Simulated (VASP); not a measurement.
VASP ran on this input.

### INCAR
```
SYSTEM = WC
PREC = Accurate
ENCUT = 520
EDIFF = 1E-6
NELM = 100
ALGO = Normal
LREAL = .FALSE.
LASPH = .TRUE.
ISMEAR = 1
SIGMA = 0.1
GGA = PE
LMAXMIX = 6
LWAVE = .FALSE.
LCHARG = .FALSE.
ISIF = 2
IBRION = 2
NSW = 40
EDIFFG = 0.01
```

### KPOINTS
```
Automatic mesh
0
Gamma
11 11 10
0 0 0
```

File POSCAR:
```
WC
1
    1.4841000000    -2.5705370000     0.0000000000
    1.4841000000     2.5705370000     0.0000000000
    0.0000000000     0.0000000000     2.8968000000
W C
1 1
Direct
  0.0307029482   0.0501541369   0.0000000000
  0.3333330000   0.6666670000   0.5000000000
```

POTCAR, in this order: W_sv C (PBE.64 set). Program: vasp_std.

Output

### standard output
```
 POSCAR found type information on POSCAR W C
 POSCAR found :  2 types and       2 ions
 Reading from existing POTCAR
 Reading from existing POTCAR
 LDA part: xc-table for (Slater+PW92), standard interpolation
 POSCAR, INCAR and KPOINTS ok, starting setup
 WAVECAR not read
 entering main loop
       N       E                     dE             d eps       ncg     rms          rms(c)
DAV:   1     0.110153907875E+03    0.11015E+03   -0.98277E+03  9516   0.152E+03
DAV:   2    -0.212434859711E+02   -0.13140E+03   -0.12796E+03 10766   0.382E+02
DAV:   3    -0.253574206057E+02   -0.41139E+01   -0.40757E+01 11901   0.618E+01
DAV:   4    -0.254019327079E+02   -0.44512E-01   -0.44482E-01 10309   0.670E+00
DAV:   5    -0.254023259278E+02   -0.39322E-03   -0.39321E-03 11556   0.654E-01    0.290E+01
DAV:   6    -0.224163479076E+02    0.29860E+01   -0.10533E+01 10911   0.322E+01    0.710E+00
DAV:   7    -0.223149229245E+02    0.10142E+00   -0.56238E-01 10166   0.643E+00    0.548E+00
DAV:   8    -0.222858616894E+02    0.29061E-01   -0.91753E-02 10626   0.304E+00    0.726E-01
DAV:   9    -0.222850050884E+02    0.85660E-03   -0.35370E-03 10381   0.551E-01    0.158E-01
DAV:  10    -0.222849282873E+02    0.76801E-04   -0.32407E-04 11136   0.237E-01    0.592E-02
DAV:  11    -0.222849286075E+02   -0.32018E-06   -0.12579E-05 10261   0.395E-02    0.895E-03
DAV:  12    -0.222849277703E+02    0.83719E-06   -0.36365E-06 10021   0.213E-02
   1 F= -.22284928E+02 E0= -.22284963E+02  d E =-.222849E+02
 curvature:   0.00 expect dE= 0.000E+00 dE for cont linesearch  0.000E+00
 trial: gam= 0.00000 g(F)=  0.310E+00 g(S)=  0.000E+00 ort = 0.000E+00 (trialstep = 0.100E+01)
 search vector abs. value=  0.310E+00
 bond charge predicted
       N       E                     dE             d eps       ncg     rms          rms(c)
DAV:   1    -0.220914447285E+02    0.19348E+00   -0.34315E+01  9711   0.108E+02    0.213E+00
DAV:   2    -0.223936317751E+02   -0.30219E+00   -0.34136E+00 10301   0.185E+01    0.107E+00
DAV:   3    -0.223881105586E+02    0.55212E-02   -0.28851E-02 10987   0.191E+00    0.562E-01
DAV:   4    -0.223872085552E+02    0.90200E-03   -0.49138E-03 10964   0.575E-01    0.171E-01
DAV:   5    -0.223872537051E+02   -0.45150E-04   -0.48713E-04 10691   0.176E-01    0.841E-02
DAV:   6    -0.223872499783E+02    0.37268E-05   -0.24088E-05 10631   0.629E-02    0.623E-03
DAV:   7    -0.223872501014E+02   -0.12305E-06   -0.24531E-06 10006   0.189E-02
   2 F= -.22387250E+02 E0= -.22387279E+02  d E =-.102322E+00
 trial-energy change:   -0.102322  1 .order   -0.108639   -0.310064    0.092786
 step:   0.7521(harm=  0.7697)  dis= 0.05913  next Energy=   -22.398845 (dE=-0.114E+00)
 bond charge predicted
       N       E                     dE             d eps       ncg     rms          rms(c)
DAV:   1    -0.223826252171E+02    0.46248E-02   -0.20894E+00  9726   0.270E+01    0.572E-01
DAV:   2    -0.223992449386E+02   -0.16620E-01   -0.19280E-01 10196   0.444E+00    0.246E-01
DAV:   3    -0.223989893822E+02    0.25556E-03   -0.15170E-03 11114   0.441E-01    0.121E-01
DAV:   4    -0.223989533197E+02    0.36062E-04   -0.25057E-04 10649   0.129E-01    0.311E-02
DAV:   5    -0.223989551214E+02   -0.18017E-05   -0.27206E-05 10781   0.472E-02    0.102E-02
DAV:   6    -0.223989551391E+02   -0.17691E-07   -0.57062E-07  5803   0.888E-03
   3 F= -.22398955E+02 E0= -.22399048E+02  d E =-.114027E+00
 curvature:  -0.38 expect dE=-0.129E-03 dE for cont linesearch -0.199E-06
 trial: gam= 0.00238 g(F)=  0.337E-03 g(S)=  0.000E+00 ort =-0.402E-03 (trialstep = 0.950E+00)
 search vector abs. value=  0.337E-03
 reached required accuracy - stopping structural energy minimisation
```

**OUTCAR**
```
------------------------ aborting loop because EDIFF is reached ----------------------------------------
  FORCE on cell =-STRESS in cart. coord.  units (eV):
  Direction    XX          YY          ZZ          XY          YZ          ZX
  --------------------------------------------------------------------------------------
  Total       -2.0794854     -2.0547886     -2.5467059      0.0042248      0.0000000      0.0000000
  in kB     -150.7408354   -148.9505762   -184.6094174      0.3062555      0.0000000      0.0000000
  external PRESSURE =    -161.4336097 kB  Pullay stress =       0.0000000 kB
  volume of cell :       22.10
      direct lattice vectors                 reciprocal lattice vectors
     1.484100000 -2.570537000  0.000000000     0.336904521 -0.194511886  0.000000000
     1.484100000  2.570537000  0.000000000     0.336904521  0.194511886  0.000000000
     0.000000000  0.000000000  2.896800000     0.000000000  0.000000000  0.345208506
 POSITION                                       TOTAL-FORCE (eV/Angst)
 -----------------------------------------------------------------------------------
      0.06087      0.02289      0.00000        -0.022498      0.054640      0.000000
      1.54323      0.88396      1.44840         0.022498     -0.054640      0.000000
 -----------------------------------------------------------------------------------
    total drift:                               -0.000365     -0.000176     -0.000000
  FREE ENERGIE OF THE ION-ELECTRON SYSTEM (eV)
  ---------------------------------------------------
  free  energy   TOTEN  =       -22.3989551391 eV

  energy  without entropy=      -22.3992351383  energy(sigma->0) =      -22.39904847

 reached required accuracy - stopping structural energy minimisation
```
(Selected blocks of OUTCAR.)

### Question
Read input and log: which fault does this run have?
(A) selective dynamics freezes every atom
(B) the lattice vectors carry noise near SYMPREC
(C) LDA potentials were taken and GGA is not set, so the run is LDA and not PBE
(D) EDIFFG is positive, so the stop tests the energy change and not the forces

### Answer
D, EDIFFG is positive, so the stop tests the energy change and not the forces. The run ends without an error. Against the sound run, the energy per atom (σ→0) is nearly the same; the pressure hardly moves; the largest force rises by 0.054 eV/Å.

To mend it, set EDIFFG = -0.01.

The mended run (PBE GGA, plane waves, VASP's PBE PAW potentials (set 64)) converges, and its OSZICAR ends with
```
   7 F= -.22399089E+02 E0= -.22399182E+02  d E =-.314922E-04
```

The compound is WC in the wc structure. In the starting cell atoms are displaced from their ideal sites.
